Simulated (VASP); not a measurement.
Calculation: PBE GGA, VASP's PBE PAW potentials (set 64) (plane waves; VASP 6.6.1).

VASP ran on this input.

KPOINTS:
```
k-points along high-symmetry lines
15
Line-mode
Reciprocal
  0.000000   0.000000   0.000000 ! GAMMA
  0.500000   0.000000   0.500000 ! X

  0.500000   0.000000   0.500000 ! X
  0.625000   0.250000   0.625000 ! U

  0.375000   0.375000   0.750000 ! K
  0.000000   0.000000   0.000000 ! GAMMA

  0.000000   0.000000   0.000000 ! GAMMA
  0.500000   0.500000   0.500000 ! L

  0.500000   0.500000   0.500000 ! L
  0.500000   0.250000   0.750000 ! W

  0.500000   0.250000   0.750000 ! W
  0.500000   0.000000   0.500000 ! X
```

POSCAR:
```
SnSe
1
   -0.0000000000     3.0287275372     3.0287275372
    3.0287275372    -0.0000000000     3.0287275372
    3.0287275372     3.0287275372     0.0000000000
Sn Se
1 1
Direct
  0.0000000000   0.0000000000   0.0000000000
  0.5000000000   0.5000000000   0.5000000000
```

### INCAR
```
ALGO = Normal
EDIFF = 1E-6
ENCUT = 400
GGA = PE
ICHARG = 11
ISMEAR = 0
LASPH = .True.
LCHARG = .False.
LMAXMIX = 4
LREAL = .False.
LWAVE = .False.
NELM = 100
PREC = Accurate
SIGMA = 0.05
SYSTEM = SnSe
```

POTCAR, in this order: Sn_d Se (PBE.64 set). Program: vasp_std. Read from the step before: CHGCAR.

The run wrote:

File OSZICAR:
```
       N       E                     dE             d eps       ncg     rms          rms(c)
DAV:   1     0.117977538030E+03    0.11798E+03   -0.88506E+03  2550   0.147E+03
DAV:   2     0.157698360901E+01   -0.11640E+03   -0.11404E+03  2778   0.343E+02
DAV:   3    -0.851899324096E+01   -0.10096E+02   -0.99852E+01  3270   0.964E+01
DAV:   4    -0.874269119348E+01   -0.22370E+00   -0.22365E+00  2738   0.162E+01
DAV:   5    -0.875055438577E+01   -0.78632E-02   -0.78631E-02  3626   0.284E+00
DAV:   6    -0.875080931157E+01   -0.25493E-03   -0.25493E-03  3194   0.397E-01
DAV:   7    -0.875081221846E+01   -0.29069E-05   -0.29063E-05  3658   0.449E-02
DAV:   8    -0.875081225058E+01   -0.32114E-07   -0.32231E-07  2148   0.523E-03
   1 F= -.87508123E+01 E0= -.87508020E+01  d E =-.204910E-04
```

File OUTCAR:
```
 val. band max:        5.4698646164   @ k =   0.5000   0.4821   0.5179

 cond. band min:       5.6548839684   @ k =   0.5000   0.4643   0.5357



 k-point     1 :       0.0000    0.0000    0.0000
  band No.  band energies     occupation
      1     -16.2290      2.00000
      2     -16.2290      2.00000
      3     -16.2290      2.00000
      4     -16.2261      2.00000
      5     -16.2261      2.00000
      6      -8.3570      2.00000
      7       0.2581      2.00000
      8       3.2485      2.00000
      9       3.2485      2.00000
     10       3.2485      2.00000
     11       9.6298      0.00000
     12       9.6298      0.00000
     13       9.6298      0.00000
     14      11.2720      0.00000

 k-point     2 :       0.0357    0.0000    0.0357
  band No.  band energies     occupation
      1     -16.2291      2.00000
      2     -16.2288      2.00000
      3     -16.2288      2.00000
      4     -16.2263      2.00000
      5     -16.2260      2.00000
      6      -8.3453      2.00000
      7       0.1909      2.00000
      8       3.2265      2.00000
      9       3.2265      2.00000
     10       3.3509      2.00000
     11       9.3667      0.00000
     12       9.6094      0.00000
     13       9.6094      0.00000
     14      11.1706      0.00000

 k-point     3 :       0.0714    0.0000    0.0714
  band No.  band energies     occupation
      1     -16.2293      2.00000
      2     -16.2283      2.00000
      3     -16.2283      2.00000
      4     -16.2270      2.00000
      5     -16.2258      2.00000
      6      -8.3104      2.00000
      7       0.0160      2.00000
      8       3.1626      2.00000
      9       3.1626      2.00000
     10       3.6260      2.00000
     11       8.7444      0.00000
     12       9.5671      0.00000
     13       9.5671      0.00000
     14      10.9136      0.00000

 k-point     4 :       0.1071    0.0000    0.1071
  band No.  band energies     occupation
      1     -16.2297      2.00000
...
```

The density is held fixed in this step, so its total energy and stress have no physical meaning. Unless said otherwise, spin-orbit coupling is left out, though it shifts the bands of the heavy elements here.

The structure comes from a computed database's SnSe entry (Fm-3m); how it stands against other phases isn't given here. It was relaxed first.
